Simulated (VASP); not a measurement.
VASP runs on Ge (space group P1) share one base input (PBEsol GGA, plane waves, VASP's PBE PAW potentials (set 64)) and change the settings named in each case.

**INCAR**
```
# general
SYSTEM  = Ge
PREC    = Accurate
ENCUT   = 300
LREAL   = .FALSE.
LASPH   = .TRUE.   # aspherical one-centre terms

# electronic loop
EDIFF   = 1E-6
NELM    = 100
ALGO    = Normal   # blocked Davidson
LMAXMIX = 4   # l cut-off of mixed one-centre charges

# smearing
ISMEAR  = -1   # Fermi-Dirac
SIGMA   = 0.1   # width (eV)

# functional
GGA     = PS   # PBEsol

# ions
ISIF    = 2   # forces and stress, cell fixed

# output
LWAVE   = .FALSE.
LCHARG  = .FALSE.
```

File POSCAR:
```
Ge
1
    3.9975900000     0.0000000000     0.0000000000
   -1.9987950000     3.4620140000     0.0000000000
    0.0000000000     0.0000000000     6.5993800000
Ge
4
Direct
  0.6629990000   0.3233610000   0.0675460000
  0.3338800000   0.6762780000   0.9406670000
  0.3287380000   0.6645980000   0.5604040000
  0.6743840000   0.3357620000   0.4313830000
```

### KPOINTS
```
Automatic mesh
0
Gamma
5 5 3
0 0 0
```

POTCAR, in this order: Ge_d (PBE.64 set). Program: vasp_std.

```tsv
change	E(σ→0) (eV/atom)	pressure (GPa)	largest force (eV/Å)	−TS (eV)
base run	-4.8755	-1.14	0.885	-0.0189
GGA removed, POTCAR Ge_d (LDA.64 set)	-5.1304	(withheld)	(withheld)	(withheld)
GGA_COMPAT = .FALSE., LNONCOLLINEAR = .TRUE., LSORBIT = .TRUE., MAGMOM = 0.0 0.0 0.0 0.0 0.0 0.0 0.0 0.0 0.0 0.0 0.0 0.0, program vasp_ncl	-4.8847	(withheld)	(withheld)	(withheld)
KPOINTS 2×2×1 Γ-centred mesh	-4.2447	6.72	0.409	-0.1338
```

**Question.** Some entries are withheld; supply them.

**Answer.** 
- GGA removed, POTCAR Ge_d (LDA.64 set), pressure (GPa): -2.83
- GGA removed, POTCAR Ge_d (LDA.64 set), largest force (eV/Å): 0.863
- GGA removed, POTCAR Ge_d (LDA.64 set), −TS (eV): -0.0191
- GGA_COMPAT = .FALSE., LNONCOLLINEAR = .TRUE., LSORBIT = .TRUE., MAGMOM = 0.0 0.0 0.0 0.0 0.0 0.0 0.0 0.0 0.0 0.0 0.0 0.0, program vasp_ncl, pressure (GPa): -1.22
- GGA_COMPAT = .FALSE., LNONCOLLINEAR = .TRUE., LSORBIT = .TRUE., MAGMOM = 0.0 0.0 0.0 0.0 0.0 0.0 0.0 0.0 0.0 0.0 0.0 0.0, program vasp_ncl, largest force (eV/Å): 0.888
- GGA_COMPAT = .FALSE., LNONCOLLINEAR = .TRUE., LSORBIT = .TRUE., MAGMOM = 0.0 0.0 0.0 0.0 0.0 0.0 0.0 0.0 0.0 0.0 0.0 0.0, program vasp_ncl, −TS (eV): -0.0190

Energies of different potentials or functionals have different zeros.  At 300 eV the pressure can carry a Pulay error.

Left out are runs that ran out of time, are held back, or changed the cell or the kind of run, fixed moments of cells without a moment, rows past the twelfth, gaps on odd meshes, pressures of charged cells and columns that move by less than the noise.

The structure comes from a computed database's Ge entry; how it stands against other phases isn't given here. The cell was not relaxed at this level, its atoms were moved at random.
